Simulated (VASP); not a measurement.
# Sc3Al5N8 (Cm) in VASP: single point with PBEsol

Aim: the single point of Sc3Al5N8 with PBEsol.

Everything below comes from runs of VASP 6.6.1. Logs are shortened: lines on timing, memory, paths and dates and some standing lists are left out, and cuts for length are marked.

## (1) The cell of the first run

It takes space group Cm (No. 8, monoclinic). Conventional cell: a = 11.524 Å, b = 6.531 Å, c = 4.951 Å, α = 90.00°, β = 90.22°, γ = 90.00°. Within 2.7 Å of Sc (site symmetry 1) lie 4 N at 2.03 to 2.13 Å. Within 2.7 Å of Sc (site symmetry m) lie 4 N at 2.07 to 2.12 Å. Al (site symmetry m) has 4 N at 1.89 to 1.97 Å within 2.5 Å. Al (site symmetry m) has 4 N at 1.88 to 1.91 Å within 2.5 Å. Al (site symmetry 1) has 4 N at 1.90 to 1.97 Å within 2.5 Å. Within 2.5 Å of Al (site symmetry m) lie 4 N at 1.87 to 1.92 Å. Within 2.5 Å of N (site symmetry m) lie 1 Al at 1.88 Å and 3 Sc at 2.03 to 2.12 Å. N (site symmetry 1) has 2 Al at 1.92 to 1.93 Å and 2 Sc at 2.07 to 2.13 Å within 2.5 Å.

## (2) Single point, PBEsol

The input, INCAR:

```
SYSTEM = Sc3Al5N8
ALGO = Normal ; EDIFF = 1E-6
ENCUT = 520 ; GGA = PS
ISIF = 2 ; ISMEAR = -1
LASPH = .TRUE. ; LCHARG = .FALSE.
LREAL = Auto ; LWAVE = .FALSE.
NBANDS = 58 ; NELM = 60
PREC = Accurate ; SIGMA = 0.02
```

The input, KPOINTS:

```
k-points
0
G
  5 5 5
  0 0 0
```

The input, POSCAR:

```
Sc3Al5N8
1.0
    6.6229740326      0.0530719511     -0.0107666780
   -3.2655253584      5.6560558342      0.0000000000
   -0.0086181861     -0.0049757120      4.9509902822
Sc Al N
3 5 8
Direct
    0.1592765606      0.3343618286      0.0174536783
    0.3471519789      0.1735759895      0.5163136738
    0.1592765606      0.8249147320      0.0174536783
    0.3393137839      0.6696568920      0.5036413580
    0.6713053607      0.3356526803      0.0060845039
    0.8296921726      0.1650816525      0.5059502129
    0.6637224369      0.8318612185      0.0079353770
    0.8296921726      0.6646105200      0.5059502129
    0.3526248062      0.1763124031      0.0879350054
    0.1566016904      0.3406550779      0.5877653159
    0.3554866903      0.6777433451      0.1230100034
    0.1566016904      0.8159466125      0.5877653159
    0.8090212854      0.1533870292      0.1234877845
    0.6943773260      0.3471886630      0.6249222606
    0.8090212854      0.6556342562      0.1234877845
    0.6668341992      0.8334170996      0.6203477545
```

Potentials or basis: VASP PAW PBE potentials, release 64 (Sc_sv, Al, N).

Launch:

```
> cat potpaw_PBE.64/Sc_sv/POTCAR potpaw_PBE.64/Al/POTCAR potpaw_PBE.64/N/POTCAR > POTCAR
> mpirun -np 1 vasp_std > vasp.out
```

OUTCAR:

```text
SYSTEM = Sc3Al5N8
   EDIFF = 1E-6
   ENCUT = 520
   GGA = PS
   ISIF = 2
   ISMEAR = -1
   LASPH = .TRUE.
   LREAL = Auto
   NELM = 60
   PREC = Accurate

 ion  position               nearest neighbor table
   1  0.159  0.334  0.017-  11 2.03   9 2.03  13 2.09  10 2.13   4 3.07   6 3.08   6 3.16   2 3.17
                             2 3.18   4 3.18   3 3.20   5 3.24   7 3.30   7 3.32   3 3.33   5 3.39
   2  0.347  0.174  0.516-  10 2.07  12 2.07  14 2.07   9 2.12   5 3.06   5 3.15   1 3.17   3 3.17
                             1 3.18   3 3.18   8 3.22   6 3.22   4 3.27   4 3.27
   3  0.159  0.825  0.017-  11 2.03   9 2.03  15 2.09  12 2.13   4 3.07   8 3.08   8 3.16   2 3.17
                             2 3.18   4 3.18   1 3.20   5 3.24   7 3.30   7 3.32   1 3.33   5 3.39
   4  0.339  0.670  0.504-  11 1.89  12 1.92  10 1.92  16 1.97   3 3.07   1 3.07   7 3.09   7 3.11
                             3 3.18   1 3.18   6 3.26   8 3.26   2 3.27   2 3.27   8 3.36   6 3.36
   5  0.671  0.336  0.006-   9 1.88  14 1.89  13 1.91  15 1.91   2 3.06   6 3.10   8 3.10   8 3.11
                             6 3.11   2 3.15   1 3.24   3 3.24   7 3.27   7 3.27   3 3.39   1 3.39
   6  0.830  0.165  0.506-  13 1.90  14 1.90  10 1.93  16 1.97   1 3.08   5 3.10   5 3.11   7 3.11
                             7 3.13   1 3.16   2 3.22   8 3.26   4 3.26   8 3.27   4 3.36
   7  0.664  0.832  0.008-  11 1.87  13 1.91  15 1.91  16 1.92   4 3.09   6 3.11   8 3.11   4 3.11
                             6 3.13   8 3.13   5 3.27   5 3.27   1 3.30   3 3.30   3 3.32   1 3.32
   8  0.830  0.665  0.506-  15 1.90  14 1.90  12 1.93  16 1.97   3 3.08   5 3.10   5 3.11   7 3.11
                             7 3.13   3 3.16   2 3.22   6 3.26   4 3.26   6 3.27   4 3.36
   9  0.353  0.176  0.088-   5 1.88   1 2.03   3 2.03   2 2.12
  10  0.157  0.341  0.588-   4 1.92   6 1.93   2 2.07   1 2.13
  11  0.355  0.678  0.123-   7 1.87   4 1.89   1 2.03   3 2.03
  12  0.157  0.816  0.588-   4 1.92   8 1.93   2 2.07   3 2.13
  13  0.809  0.153  0.123-   6 1.90   5 1.91   7 1.91   1 2.09
  14  0.694  0.347  0.625-   5 1.89   8 1.90   6 1.90   2 2.07
  15  0.809  0.656  0.123-   8 1.90   5 1.91   7 1.91   3 2.09
  16  0.667  0.833  0.620-   7 1.92   6 1.97   8 1.97   4 1.97

  LATTYP: Found a base centered monoclinic cell.
 ALAT       =    11.5244195903
 B/A-ratio  =     0.5667140688
 C/A-ratio  =     0.4296095126
 COS(beta)  =    -0.0038784733

  Lattice vectors:

 A1 = (   6.6229740326,   0.0530719511,  -0.0107666780)
 A2 = (   3.3574486742,   5.7091277853,  -0.0107666780)
 A3 = (  -0.0086181861,  -0.0049757120,   4.9509902822)

Analysis of symmetry for initial positions (statically):
=====================================================================
 Subroutine PRICEL returns:
 Original cell was already a primitive cell.

 Routine SETGRP: Setting up the symmetry group for a
 base centered monoclinic supercell.

 Subroutine GETGRP returns: Found  2 space group operations
 (whereof  2 operations were pure point group operations)
[... 159 lines left out ...]
   ISMEAR =    -1;   SIGMA  =   0.02  broadening in eV -4-tet -1-fermi 0-gaus
   EFERMI_NEDOS =   21; number of points for ismear=-14 and -15
   IALGO  =     38    algorithm
   IMIX   =      4    mixing-type and parameters
     AMIX     =   0.40;   BMIX     =  1.00
     AMIX_MAG =   1.60;   BMIX_MAG =  1.00
  volume/ion in A,a.u.               =      11.65        78.58
  Fermi-wavevector in a.u.,A,eV,Ry     =   1.274917  2.409243 22.115078  1.625412
  Thomas-Fermi vector in A             =   2.407658
   LORBIT       =      0    0 simple, 1 ext, 2 COOP (PROOUT), +10 PAW based schemes
   GGA     = PS    functional components
   LHFCALC =     F    Hartree Fock is set to
   AEXX    =    0.0000 exact exchange contribution
   IVDW    =     0    specifies the selected vdW correction
   LEPSILON=     F    determine dielectric tensor
   LRPA    =     F    only Hartree local field effects (RPA)
 non-spin polarized calculation
  energy-cutoff  :      520.00
  volume of cell :      186.32
 maximum number of plane-waves:      5039
 NGX is ok and might be reduce to    50
   NGX = 25   NGY = 25   NGZ = 19

 number of electron      87.9999997 magnetization

 Free energy of the ion-electron system (eV)
  ---------------------------------------------------
  ext. energy  EPLUGINS =         0.00000000
  ---------------------------------------------------
  free energy    TOTEN  =      -133.38875921 eV

  energy without entropy =     -133.38875921  energy(sigma->0) =     -133.38875921

 E-fermi :   5.2748     XC(G=0): -11.0438

 val. band max:        4.7248223111   @ k =   0.0000   0.0000   0.0000
 cond. band min:       7.8529657786   @ k =   0.2000   0.4000   0.0000
 fundamental gap:      3.1281434674
 Fermi energy:         5.2748122539

 k-point     1 :       0.0000    0.0000    0.0000
  band No.  band energies     occupation
      1     -42.0452      2.00000
      2     -41.9534      2.00000
      3     -41.9329      2.00000
      4     -21.0860      2.00000
      5     -21.0165      2.00000
      6     -20.9502      2.00000
[... 1405 lines left out ...]
     55      10.4093      0.00000
     56      10.9285      0.00000

 [... further k-points ...]

 [bands above 56 left out]

------------------------ aborting loop because EDIFF is reached ----------------------------------------

  FORCE on cell =-STRESS in cart. coord.  units (eV):
  Direction    XX          YY          ZZ          XY          YZ          ZX
  --------------------------------------------------------------------------------------
  -------------------------------------------------------------------------------------
  Total        0.3976730      0.3565761      0.3702141      0.0355910      0.0004802      0.0008327
  in kB        3.4195968      3.0662037      3.1834773      0.3060475      0.0041294      0.0071607
  external PRESSURE =       3.2230926 kB  Pullay stress =       0.0000000 kB

 VOLUME and BASIS-vectors are now :
 -----------------------------------------------------------------------------
  energy-cutoff  :      520.00
  volume of cell :      186.32
      direct lattice vectors                 reciprocal lattice vectors
     6.622974033  0.053071951 -0.010766678     0.150294800  0.086772743  0.000348824
    -3.265525358  5.656055834  0.000000000    -0.001409960  0.175987609  0.000174412
    -0.008618186 -0.004975712  4.950990282     0.000326839  0.000188700  0.201980553

 POSITION                                       TOTAL-FORCE (eV/Angst)
 -----------------------------------------------------------------------------------
     -0.03713      1.89954      0.08470        -0.010567     -0.011729     -0.007704
      1.72791      0.99761      2.55253        -0.004974     -0.002872      0.007175
     -1.63905      4.67413      0.08470        -0.015441     -0.003287     -0.007704
      0.05614      3.80312      2.48987         0.003805      0.002197      0.011746
      3.34990      1.93407      0.02290         0.005481      0.003165      0.001277
      4.95159      0.97523      2.49602         0.000741     -0.000876      0.003732
[... 8 lines left out ...]
      3.21607      3.75063      0.60268        -0.040678     -0.021637      0.006466
      1.68953      4.74616      3.06416         0.000674      0.000389     -0.003447
 -----------------------------------------------------------------------------------
    total drift:                               -0.006483     -0.003743      0.012921

  FREE ENERGIE OF THE ION-ELECTRON SYSTEM (eV)
  ---------------------------------------------------
  free  energy   TOTEN  =      -133.3887592060 eV

  energy  without entropy=     -133.3887592060  energy(sigma->0) =     -133.38875921
```

OSZICAR:

```text
N       E                     dE             d eps       ncg     rms          rms(c)
DAV:   1     0.129093597302E+04    0.12909E+04   -0.38411E+04  4524   0.152E+03
DAV:   2     0.112471557772E+03   -0.11785E+04   -0.11469E+04  4660   0.528E+02
DAV:   3    -0.138626828728E+03   -0.25110E+03   -0.24142E+03  7554   0.210E+02
DAV:   4    -0.159017281834E+03   -0.20390E+02   -0.20217E+02  7216   0.733E+01
DAV:   5    -0.159590870227E+03   -0.57359E+00   -0.57148E+00  7488   0.181E+01    0.339E+01
DAV:   6    -0.133322978670E+03    0.26268E+02   -0.12763E+02  7168   0.559E+01    0.131E+01
DAV:   7    -0.133609081510E+03   -0.28610E+00   -0.87997E+00  7424   0.196E+01    0.944E+00
DAV:   8    -0.133408901150E+03    0.20018E+00   -0.93869E-01  7096   0.637E+00    0.139E+00
DAV:   9    -0.133391729562E+03    0.17172E-01   -0.61575E-02  6736   0.173E+00    0.649E-01
DAV:  10    -0.133388776713E+03    0.29528E-02   -0.58682E-02  6840   0.119E+00    0.302E-01
DAV:  11    -0.133388606502E+03    0.17021E-03   -0.78099E-03  6656   0.519E-01    0.205E-01
DAV:  12    -0.133388777324E+03   -0.17082E-03   -0.31775E-03  6664   0.246E-01    0.108E-01
DAV:  13    -0.133388765823E+03    0.11501E-04   -0.34986E-04  7320   0.133E-01    0.404E-02
DAV:  14    -0.133388759612E+03    0.62109E-05   -0.19280E-04  6888   0.797E-02    0.105E-02
DAV:  15    -0.133388759206E+03    0.40570E-06   -0.72699E-06  5952   0.183E-02
   1 F= -.13338876E+03 E0= -.13338876E+03  d E =-.567688E-13
```

Wall time 16 min (1 thread of Intel Xeon Platinum 8488C (Sapphire Rapids), shared host); peak memory 0.46 GiB.

What came out:

* Free energy: -133.3888 eV
* Pressure: 0.3 GPa
* Largest force: 0.060 eV/Å
* Band gap on the k mesh: 3.13 eV, indirect (least direct gap 3.24 eV)

Forces on the atoms (eV/Å):
```
Sc  -0.011 -0.012 -0.008
Sc  -0.005 -0.003  0.007
Sc  -0.015 -0.003 -0.008
Al   0.004  0.002  0.012
Al   0.005  0.003  0.001
Al   0.001 -0.001  0.004
Al   0.005  0.003  0.005
Al   0.000  0.001  0.004
N    0.047  0.027 -0.010
N   -0.038  0.022 -0.023
N    0.049  0.028  0.020
N    0.000 -0.044 -0.023
N   -0.039 -0.024  0.006
N    0.038  0.022  0.010
N   -0.041 -0.022  0.006
N    0.001  0.000 -0.003
```

Caveat: the PAW data sets were made with another functional, which shifts forces and pressure a little. As with any semilocal functional, this PBEsol gap is likely too small.
